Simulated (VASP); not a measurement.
# CrO2: structure and properties in VASP, part 6 of 13

Aim: relax CrO2, then compute properties on the relaxed cell. The start is a cell from a database of measured crystal structures.

VASP 6.6.1, plane waves and PAW; the level of theory is named at each step.

Still holding for the runs below: The k-mesh is coarse for a metal.

So far, gap on the k-mesh (eV): step 3 (magnetic order: antiferromagnetic within the cell) 0.234; step 6 (magnetic order: antiferromagnetic, q = (1/2, 1/2, 0)) 0.366.

## 8. Full relaxation (PBEsol + U)

This step: PBEsol, DFT+U (Cr d 4 eV), spin-polarised from a ferromagnetic start; plane waves and PAW (Cr_pv, O) (VASP 6.6.1).

System of this step: CrO2. It takes space group P4_2/mnm (No. 136, tetragonal). Conventional cell: a = 4.421 Å, b = 4.421 Å, c = 2.917 Å, α = 90.00°, β = 90.00°, γ = 90.00°. Nearest to Cr lie 6 O at 1.88 to 1.92 Å. O has 3 Cr at 1.88 to 1.92 Å nearest. Farther neighbours and most contacts between anions are not listed.

The start need not lie at this functional's minimum. ISIF = 3 frees volume, shape and positions, and EDIFFG sets the threshold on forces and stress at which the search stops.

File INCAR:

```
SYSTEM = CrO2
PREC = Accurate
ENCUT = 520
EDIFF = 1E-06
NELM = 100
ISMEAR = 0
SIGMA = 0.05
LREAL = .FALSE.
ALGO = Normal
GGA = PS
NBANDS = 36
ISPIN = 2
MAGMOM = 2.39 2.39 -0.2 -0.2 -0.2 -0.2
LDAU = .TRUE.
LDAUTYPE = 2
LDAUL = 2 -1
LDAUU = 4 0
LDAUJ = 0 0
LDAUPRINT = 1
LASPH = .TRUE.
LMAXMIX = 4
LORBIT = 11
LWAVE = .FALSE.
LCHARG = .FALSE.
KPAR = 8
IBRION = 2
NSW = 60
ISIF = 3
EDIFFG = -0.01
```

File POSCAR:

```
CrO2
1.0
    4.4210000000      0.0000000000      0.0000000000
    0.0000000000      4.4210000000      0.0000000000
    0.0000000000      0.0000000000      2.9170000000
Cr O
2 4
Direct
    0.0000000000      0.0000000000      0.0000000000
    0.5000000000      0.5000000000      0.5000000000
    0.3010000000      0.3010000000      0.0000000000
    0.1990000000      0.8010000000      0.5000000000
    0.6990000000      0.6990000000      0.0000000000
    0.8010000000      0.1990000000      0.5000000000
```

File KPOINTS:

```
Automatic mesh
0
Gamma
5 5 7
0 0 0
```

PAW data sets: Cr_pv and O (PBE family, release 64).

The run is started by

```sh
mpirun -np 8 vasp_std
```

What it wrote:

```text
[... set-up lines as in an earlier step ...]
 entering main loop
       N       E                     dE             d eps       ncg     rms          rms(c)
DAV:   1     0.600624141898E+03    0.60062E+03   -0.25666E+04  3456   0.148E+03
DAV:   2    -0.742505400099E+01   -0.60805E+03   -0.55906E+03  3612   0.459E+02
DAV:   3    -0.592666155218E+02   -0.51842E+02   -0.50878E+02  3748   0.146E+02
DAV:   4    -0.602437498003E+02   -0.97713E+00   -0.97319E+00  3912   0.206E+01
DAV:   5    -0.602654465630E+02   -0.21697E-01   -0.21637E-01  4540   0.283E+00    0.414E+01
DAV:   6    -0.510502674762E+02    0.92152E+01   -0.72721E+01  4156   0.846E+01    0.316E+01
DAV:   7    -0.471084056183E+02    0.39419E+01   -0.37578E+01  3952   0.665E+01    0.176E+01
DAV:   8    -0.465531310586E+02    0.55527E+00   -0.29076E+00  3816   0.137E+01    0.720E+00
DAV:   9    -0.464169742471E+02    0.13616E+00   -0.89200E-01  4184   0.117E+01    0.328E+00
DAV:  10    -0.463998329318E+02    0.17141E-01   -0.30918E-01  3840   0.516E+00    0.143E+00
DAV:  11    -0.464034706757E+02   -0.36377E-02   -0.19798E-02  3720   0.939E-01    0.732E-01
DAV:  12    -0.464036451118E+02   -0.17444E-03   -0.24309E-03  3884   0.439E-01    0.284E-01
DAV:  13    -0.464040148562E+02   -0.36974E-03   -0.91257E-04  3820   0.213E-01    0.154E-01
DAV:  14    -0.464040739747E+02   -0.59119E-04   -0.12579E-04  3868   0.881E-02    0.100E-01
DAV:  15    -0.464041426080E+02   -0.68633E-04   -0.23681E-04  4164   0.117E-01    0.387E-02
DAV:  16    -0.464041546550E+02   -0.12047E-04   -0.42863E-05  3744   0.425E-02    0.284E-02
DAV:  17    -0.464041567685E+02   -0.21135E-05   -0.22366E-05  3748   0.511E-02    0.107E-02
DAV:  18    -0.464041579004E+02   -0.11319E-05   -0.41909E-06  3208   0.145E-02    0.754E-03
DAV:  19    -0.464041575741E+02    0.32631E-06   -0.97498E-07  2084   0.120E-02
   1 F= -.46404158E+02 E0= -.46403896E+02  d E =-.464042E+02  mag=     4.0000
 curvature:   0.00 expect dE= 0.000E+00 dE for cont linesearch  0.000E+00
 trial: gam= 0.00000 g(F)=  0.193E-05 g(S)=  0.349E-01 ort = 0.000E+00 (trialstep = 0.100E+01)
 search vector abs. value=  0.349E-01
 bond charge predicted
       N       E                     dE             d eps       ncg     rms          rms(c)
DAV:   1    -0.467198069782E+02   -0.31565E+00   -0.72878E+00  3456   0.249E+01    0.576E+00
DAV:   2    -0.465092211083E+02    0.21059E+00   -0.11315E+00  3604   0.132E+01    0.485E+00
DAV:   3    -0.464169971911E+02    0.92224E-01   -0.23142E-01  4324   0.573E+00    0.148E+00
DAV:   4    -0.464074769628E+02    0.95202E-02   -0.90159E-02  3508   0.185E+00    0.660E-01
DAV:   5    -0.464062405769E+02    0.12364E-02   -0.32733E-03  4224   0.436E-01    0.405E-01
DAV:   6    -0.464058783294E+02    0.36225E-03   -0.31882E-03  3740   0.497E-01    0.186E-01
DAV:   7    -0.464057635195E+02    0.11481E-03   -0.49575E-04  3704   0.123E-01    0.696E-02
DAV:   8    -0.464057724904E+02   -0.89709E-05   -0.10327E-04  3680   0.710E-02    0.245E-02
DAV:   9    -0.464057662123E+02    0.62781E-05   -0.28129E-05  3676   0.279E-02    0.980E-03
DAV:  10    -0.464057671689E+02   -0.95657E-06   -0.21514E-06  2700   0.154E-02
   2 F= -.46405767E+02 E0= -.46405533E+02  d E =-.160959E-02  mag=     4.0000
[...]
3 F= -.46413079E+02 E0= -.46412838E+02  d E =-.892103E-02  mag=     4.0000
[...]
4 F= -.46414191E+02 E0= -.46413953E+02  d E =-.111213E-02  mag=     4.0000
 trial-energy change:   -0.001112  1 .order   -0.001118   -0.001660   -0.000577
 step:   1.4125(harm=  1.3846)  dis= 0.00240  next Energy=   -46.414352 (dE=-0.127E-02)
 bond charge predicted
       N       E                     dE             d eps       ncg     rms          rms(c)
DAV:   1    -0.464151713152E+02   -0.97976E-03   -0.72171E-02  3480   0.179E+00    0.334E-01
DAV:   2    -0.464145707378E+02    0.60058E-03   -0.18788E-03  3680   0.439E-01    0.234E-01
DAV:   3    -0.464144254854E+02    0.14525E-03   -0.38220E-04  4060   0.216E-01    0.104E-01
DAV:   4    -0.464143491221E+02    0.76363E-04   -0.13202E-04  3760   0.127E-01    0.795E-02
DAV:   5    -0.464143412333E+02    0.78888E-05   -0.19388E-05  3740   0.399E-02    0.551E-02
DAV:   6    -0.464143386501E+02    0.25832E-05   -0.78540E-06  3732   0.203E-02    0.150E-02
DAV:   7    -0.464143384069E+02    0.24319E-06   -0.15439E-06  2460   0.126E-02
   5 F= -.46414338E+02 E0= -.46414101E+02  d E =-.125981E-02  mag=     4.0000
 curvature:  -0.73 expect dE=-0.174E-05 dE for cont linesearch -0.750E-06
 trial: gam= 0.00000 g(F)=  0.133E-05 g(S)=  0.108E-05 ort =-0.447E-04 (trialstep = 0.101E+01)
 search vector abs. value=  0.240E-05
 reached required accuracy - stopping structural energy minimisation
```

It took 37 s on 8 MPI ranks of AMD EPYC 9R45, shared host; peak memory 2 GiB; 3.8 min of CPU time.

From OUTCAR (step 8):

```text
   k-points           NKPTS =     24   k-points in BZ     NKDIM =     24   number of bands    NBANDS=     36

   NELECT =      48.0000    total number of electrons

atom =   1  type =  1  l = 2

 onsite density matrix

spin component  1

  0.6026  0.0000  0.2386  0.0000  0.0000
  0.0000  0.6341  0.0000  0.2382  0.0000
  0.2386  0.0000  0.7882  0.0000 -0.0000
  0.0000  0.2382  0.0000  0.6341  0.0000
  0.0000  0.0000 -0.0000  0.0000  0.5206

spin component  2

  0.2292  0.0000 -0.1123  0.0000  0.0000
  0.0000  0.1837  0.0000 -0.1030  0.0000
 -0.1123  0.0000  0.1317  0.0000 -0.0000
  0.0000 -0.1030  0.0000  0.1837  0.0000
  0.0000  0.0000 -0.0000  0.0000  0.0963

 occupancies and eigenvectors

  o =  0.0581  v =  0.0000  0.0000  0.0000  0.0000  0.0000 -0.5485  0.0000 -0.8361  0.0000 -0.0000      0.0000  0.0000  0.0000  0.0000  0.0000  0.0000  0.0000  0.0000  0.0000  0.0000
  o =  0.0808  v =  0.0000  0.0000  0.0000  0.0000  0.0000 -0.0000 -0.7071 -0.0000 -0.7071  0.0000      0.0000  0.0000  0.0000  0.0000  0.0000  0.0000  0.0000  0.0000  0.0000  0.0000
  o =  0.0963  v =  0.0000  0.0000  0.0000  0.0000  0.0000 -0.0000  0.0000 -0.0000  0.0000  1.0000      0.0000  0.0000  0.0000  0.0000  0.0000  0.0000  0.0000  0.0000  0.0000  0.0000
  o =  0.2867  v =  0.0000  0.0000  0.0000  0.0000  0.0000 -0.0000 -0.7071  0.0000  0.7071  0.0000      0.0000  0.0000  0.0000  0.0000  0.0000  0.0000  0.0000  0.0000  0.0000  0.0000
  o =  0.3029  v =  0.0000  0.0000  0.0000  0.0000  0.0000 -0.8361  0.0000  0.5485 -0.0000 -0.0000      0.0000  0.0000  0.0000  0.0000  0.0000  0.0000  0.0000  0.0000  0.0000  0.0000
  o =  0.3958  v = -0.0000  0.7071  0.0000 -0.7071  0.0000  0.0000  0.0000  0.0000  0.0000  0.0000      0.0000  0.0000  0.0000  0.0000  0.0000  0.0000  0.0000  0.0000  0.0000  0.0000
  o =  0.4394  v =  0.8254  0.0000 -0.5646 -0.0000 -0.0000  0.0000  0.0000  0.0000  0.0000  0.0000      0.0000  0.0000  0.0000  0.0000  0.0000  0.0000  0.0000  0.0000  0.0000  0.0000
  o =  0.5206  v = -0.0000  0.0000  0.0000 -0.0000 -1.0000  0.0000  0.0000  0.0000  0.0000  0.0000      0.0000  0.0000  0.0000  0.0000  0.0000  0.0000  0.0000  0.0000  0.0000  0.0000
  o =  0.8723  v =  0.0000 -0.7071  0.0000 -0.7071  0.0000  0.0000  0.0000  0.0000  0.0000  0.0000      0.0000  0.0000  0.0000  0.0000  0.0000  0.0000  0.0000  0.0000  0.0000  0.0000
  o =  0.9514  v = -0.5646 -0.0000 -0.8254 -0.0000  0.0000  0.0000  0.0000  0.0000  0.0000  0.0000      0.0000  0.0000  0.0000  0.0000  0.0000  0.0000  0.0000  0.0000  0.0000  0.0000

atom =   2  type =  1  l = 2

 onsite density matrix

spin component  1

  0.6026  0.0000 -0.2386  0.0000  0.0000
  0.0000  0.6341  0.0000 -0.2382  0.0000
 -0.2386  0.0000  0.7882  0.0000 -0.0000
  0.0000 -0.2382  0.0000  0.6341  0.0000
  0.0000  0.0000 -0.0000  0.0000  0.5206

spin component  2

  0.2292  0.0000  0.1123  0.0000  0.0000
  0.0000  0.1837  0.0000  0.1030  0.0000
  0.1123  0.0000  0.1317  0.0000  0.0000
  0.0000  0.1030  0.0000  0.1837  0.0000
  0.0000  0.0000  0.0000  0.0000  0.0963

 occupancies and eigenvectors

  o =  0.0581  v =  0.0000  0.0000  0.0000  0.0000  0.0000 -0.5485  0.0000  0.8361  0.0000 -0.0000      0.0000  0.0000  0.0000  0.0000  0.0000  0.0000  0.0000  0.0000  0.0000  0.0000
  o =  0.0808  v =  0.0000  0.0000  0.0000  0.0000  0.0000  0.0000  0.7071  0.0000 -0.7071  0.0000      0.0000  0.0000  0.0000  0.0000  0.0000  0.0000  0.0000  0.0000  0.0000  0.0000
  o =  0.0963  v =  0.0000  0.0000  0.0000  0.0000  0.0000 -0.0000 -0.0000  0.0000  0.0000  1.0000      0.0000  0.0000  0.0000  0.0000  0.0000  0.0000  0.0000  0.0000  0.0000  0.0000
  o =  0.2867  v =  0.0000  0.0000  0.0000  0.0000  0.0000  0.0000 -0.7071  0.0000 -0.7071 -0.0000      0.0000  0.0000  0.0000  0.0000  0.0000  0.0000  0.0000  0.0000  0.0000  0.0000
  o =  0.3029  v =  0.0000  0.0000  0.0000  0.0000  0.0000 -0.8361  0.0000 -0.5485  0.0000 -0.0000      0.0000  0.0000  0.0000  0.0000  0.0000  0.0000  0.0000  0.0000  0.0000  0.0000
  o =  0.3958  v =  0.0000 -0.7071  0.0000 -0.7071 -0.0000  0.0000  0.0000  0.0000  0.0000  0.0000      0.0000  0.0000  0.0000  0.0000  0.0000  0.0000  0.0000  0.0000  0.0000  0.0000
  o =  0.4394  v = -0.8254  0.0000 -0.5646  0.0000  0.0000  0.0000  0.0000  0.0000  0.0000  0.0000      0.0000  0.0000  0.0000  0.0000  0.0000  0.0000  0.0000  0.0000  0.0000  0.0000
  o =  0.5206  v =  0.0000 -0.0000  0.0000  0.0000  1.0000  0.0000  0.0000  0.0000  0.0000  0.0000      0.0000  0.0000  0.0000  0.0000  0.0000  0.0000  0.0000  0.0000  0.0000  0.0000
  o =  0.8723  v =  0.0000  0.7071  0.0000 -0.7071  0.0000  0.0000  0.0000  0.0000  0.0000  0.0000      0.0000  0.0000  0.0000  0.0000  0.0000  0.0000  0.0000  0.0000  0.0000  0.0000
  o =  0.9514  v = -0.5646  0.0000  0.8254  0.0000 -0.0000  0.0000  0.0000  0.0000  0.0000  0.0000      0.0000  0.0000  0.0000  0.0000  0.0000  0.0000  0.0000  0.0000  0.0000  0.0000

 E-fermi :   5.0522

 spin component 1
 k-point     1 :       0.0000    0.0000    0.0000
  band No.  band energies     occupation
    ...
     22       2.9317      1.00000
     23       3.8480      1.00000
     24       3.9693      1.00000
     25       4.4849      1.00000
     26       4.4849      1.00000
     27       5.0721      0.28613
     28       6.4100      0.00000
     29       6.4968      0.00000
     30       9.1379      0.00000
     31       9.1379      0.00000
    ...

 k-point     2 :       0.2000    0.0000    0.0000
  band No.  band energies     occupation
    ...
     23       3.3983      1.00000
     24       4.1771      1.00000
     25       4.2356      1.00000
     26       4.6579      1.00000
     27       4.9608      0.99512
     28       6.2465      0.00000
     29       7.1350      0.00000
     30       9.0347      0.00000
     31       9.0686      0.00000
     32       9.7329      0.00000
    ...

  Total        0.0078770      0.0078770      0.0031601      0.0000000      0.0000000      0.0000000
  in kB        0.2186830      0.2186830      0.0877315      0.0000000      0.0000000      0.0000000
  external PRESSURE =       0.1750325 kB  Pullay stress =       0.0000000 kB

 POSITION                                       TOTAL-FORCE (eV/Angst)
 -----------------------------------------------------------------------------------
      0.00000      0.00000      0.00000        -0.000000     -0.000000     -0.000000
      2.21189      2.21189      1.47448        -0.000000     -0.000000     -0.000000
      1.33400      1.33400      0.00000        -0.001853     -0.001853      0.000000
      0.87788      3.54589      1.47448         0.001853     -0.001853     -0.000000
      3.08977      3.08977      0.00000         0.001853      0.001853     -0.000000
      3.54589      0.87788      1.47448        -0.001853      0.001853     -0.000000
 -----------------------------------------------------------------------------------
    total drift:                               -0.000000     -0.000000      0.000000

  FREE ENERGIE OF THE ION-ELECTRON SYSTEM (eV)
  ---------------------------------------------------
  free  energy   TOTEN  =       -46.4143384069 eV

  energy  without entropy=      -46.4138639884  energy(sigma->0) =      -46.41410120

 reached required accuracy - stopping structural energy minimisation

 magnetization (x)
# of ion       s       p       d       tot
------------------------------------------
    1        0.024   0.036   2.351   2.410
    2        0.024   0.036   2.351   2.410
    3       -0.007  -0.198   0.000  -0.205
    4       -0.007  -0.198   0.000  -0.205
    5       -0.007  -0.198   0.000  -0.205
    6       -0.007  -0.198   0.000  -0.205
--------------------------------------------------
tot          0.021  -0.721   4.702   4.002

[... 6 parts as in an earlier step ...]

[... 15 further parts left out ...]
```

CONTCAR:

```
CrO2
   1.00000000000000
     4.4237731178778095   -0.0000000000000000    0.0000000000000000
    -0.0000000000000000    4.4237731178778095    0.0000000000000000
     0.0000000000000000    0.0000000000000000    2.9489567286777967
  Cr              O
     2     4
Direct
     0.0000000000000000    0.0000000000000000    0.0000000000000000
     0.5000000000000000    0.5000000000000000    0.5000000000000000
     0.3015531333795712    0.3015531333795712    0.0000000000000000
     0.1984468666204288    0.8015531333795712    0.5000000000000000
     0.6984468666204288    0.6984468666204288    0.0000000000000000
     0.8015531333795712    0.1984468666204288    0.5000000000000000
```

The magnetic order is the lowest of the few collinear ones that converged above; longer or canted patterns were not tried. The run keeps the 16 symmetry operations of its start, so it cannot find a distortion of lower symmetry.

Step by step:

```tsv
step	energy less that of the first step (eV)	largest force (eV/Å)	pressure (GPa)	volume (Å³)
1	0.0000	0.0032	3.07	57.01
2	-0.0016	0.0869	-3.10	58.53
3	-0.0089	0.0495	-0.27	57.80
4	-0.0100	0.0161	-0.08	57.74
5	-0.0102	0.0026	0.02	57.71
```

```tsv
conventional cell, symmetrised	before	after	change
a (Å)	4.421	4.424	+0.1 %
b (Å)	4.421	4.424	+0.1 %
c (Å)	2.917	2.949	+1.1 %
volume (Å³/atom)	9.50	9.62	+1.2 %
```

Final coordinates:

```xyz
6
Lattice="4.4238 0.0000 0.0000 0.0000 4.4238 0.0000 0.0000 0.0000 2.9490" Properties=species:S:1:pos:R:3 pbc="T T T"
Cr    0.0000    0.0000    0.0000
Cr    2.2119    2.2119    1.4745
O     1.3340    1.3340    0.0000
O     0.8779    3.5459    1.4745
O     3.0898    3.0898    0.0000
O     3.5459    0.8779    1.4745
```

This step gave:

```
electrons                       : 48
bands                           : 36
irreducible k-points            : 24
symmetry operations             : 16
free energy (TOTEN)             : -46.41 eV
energy at zero smearing         : -46.41 eV
Fermi energy                    : 5.052 eV
pressure                        : 0.01750 GPa
metallic                        : yes
SCF cycles over all ionic steps : 52
```

Spin moment in the PAW sphere by atom:

```tsv
atom	spin moment in the PAW sphere (μB)
Cr1	2.41
Cr2	2.41
O3	-0.20
O4	-0.20
O5	-0.20
O6	-0.20
```

It ends with a largest force of 0.003 eV/Å and a pressure of 0.02 GPa.

[end of part 6 of 13]

[Lines on the potential files, build, host, timing and source positions are cut from VASP's logs without a mark.]

[Logs are printed without paths, hosts, clocks, repeated set-up lines and the standing remarks that a program may print on its own settings, such as how far it seeks lower states.]

[Hosts, paths, dates, database ids (printed as entryN), source tags and the programs' standing remarks are cut or masked in the printed files.]

[A measured line is paired with the nearest computed mode of its activity, which favours agreement.]

[In band tables of VASP the shares of atoms and orbitals are scaled to a sum of 1 inside the atoms' spheres.]
